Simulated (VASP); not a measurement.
An input for Quantum ESPRESSO's pw.x (written as the equivalent of a VASP run, and not itself run):

```
&CONTROL
  calculation = 'relax'
  pseudo_dir = './pseudo'
  outdir = './out'
  tprnfor = .true.
  tstress = .true.
  nstep = 30
  forc_conv_thr = 0.00039
/
&SYSTEM
  ibrav = 0
  nat = 3
  ntyp = 1
  ecutwfc = 86
  occupations = 'smearing'
  smearing = 'gaussian'
  degauss = 0.003675
  input_dft = 'pbe'
/
&ELECTRONS
  conv_thr = 7.3e-09
  electron_maxstep = 100
/
&IONS
/
ATOMIC_SPECIES
  Se 78.971 Se.upf
CELL_PARAMETERS angstrom
     2.2384950   -3.8771871   -0.0055962
     2.2384950    3.8771871   -0.0055962
    -0.0126352    0.0000000    5.0540670
ATOMIC_POSITIONS crystal
  Se   0.0000000  0.2215889  0.6666670
  Se   0.7784111  0.7784111  0.0000000
  Se   0.2215889  0.0000000  0.3333330
K_POINTS automatic
  6 6 4 0 0 0
```

Question: Translate this input to VASP (INCAR, KPOINTS, POSCAR, choice of POTCAR).

Answer: This is not unique; one that fits is 
KPOINTS:
```
Automatic mesh
0
Gamma
6 6 4
```

POSCAR:
```
Se
1
    2.2384950254    -3.8771871008    -0.0055962376
    2.2384950254     3.8771871008    -0.0055962376
   -0.0126351676     0.0000000000     5.0540670273
Se
3
Direct
  0.0000000000   0.2215888539   0.6666670000
  0.7784111461   0.7784111461   0.0000000000
  0.2215888539   0.0000000000   0.3333330000
```

INCAR:
```
! general
SYSTEM  = Se
PREC    = Accurate
ENCUT   = 480
LREAL   = .FALSE.
LASPH   = .TRUE.

! electronic loop
EDIFF   = 1E-7
NELM    = 100
ALGO    = Normal
LMAXMIX = 4

! smearing
ISMEAR  = 0
SIGMA   = 0.05

! functional
GGA     = PE

! ions
IBRION  = 2
NSW     = 30
ISIF    = 2
EDIFFG  = -0.01

! output
LWAVE   = .FALSE.
LCHARG  = .FALSE.
```

POTCAR, in this order: Se (PBE.64 set). Program: vasp_std.

What does not carry over: the potentials are each code's own (VASP's PAW set, PseudoDojo norm-conserving files in pw.x), so ENCUT and ecutwfc are chosen apart and not converted; conv_thr bounds pw.x's estimated SCF error, while EDIFF bounds the energy change between steps; forc_conv_thr acts on force components and is met together with etot_conv_thr.

The compound is Se in the trig structure. This cell was strained or had an atom moved on purpose.
